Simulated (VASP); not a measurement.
Data:

```
CELL_PARAMETERS angstrom
      1.49657    -2.59213     0.00000
      1.49657     2.59213     0.00000
      0.00000     0.00000     5.85101
ATOMIC_POSITIONS crystal
  Cd 0.33333 0.66667 0.25000
  Cd 0.66667 0.33333 0.75000
```

These are PBE GGA, VASP's PBE PAW potentials (set 64) (plane waves; VASP) values and carry that method's errors. Run with 480 eV cut-off, 14×14×6 Γ-centred mesh, first-order Methfessel-Paxton smearing of 0.10 eV, potentials Cd.

Each row applies one change to this cell, which was relaxed at other settings and keeps the small stress of the first row; at a fixed cut-off the stress holds a Pulay part, so it need not integrate to ΔE exactly. Stress is in GPa, positive when the cell is compressed.

| change | ΔE (meV/atom) | σxx | σyy | σzz | largest shear component, with its sign (GPa) | largest force (eV/Å) |
|---|---|---|---|---|---|---|
| none | 0.0 | 0.94 | 0.94 | 1.17 | 0.00 | 0.000 |
| biaxial strain of +2.0 % in the yz plane | -1.3 | -0.58 | -0.80 | -0.34 | 0.00 | 0.008 |
| biaxial strain of +0.5 % in the xy plane | -0.9 | 0.21 | 0.21 | 0.97 | 0.00 | 0.000 |
| biaxial strain of -3.0 % in the xz plane | ___ | ___ | ___ | ___ | ___ | ___ |

### Question
What belongs in the gaps?

### Answer

- biaxial strain of -3.0 % in the xz plane, ΔE (meV/atom): 23.3
- biaxial strain of -3.0 % in the xz plane, σxx: 5.36
- biaxial strain of -3.0 % in the xz plane, σyy: 4.25
- biaxial strain of -3.0 % in the xz plane, σzz: 3.75
- biaxial strain of -3.0 % in the xz plane, largest shear component, with its sign (GPa): 0.00
- biaxial strain of -3.0 % in the xz plane, largest force (eV/Å): 0.007

Failed runs are left out, and for metals the shear rows, which the mesh's noise covers. The difference between σxx and σyy under yz or xz strain is a shear response too, so on this one mesh it is only rough. The atoms keep their fractional coordinates under strain.

The compound is Cd in the hcp structure.
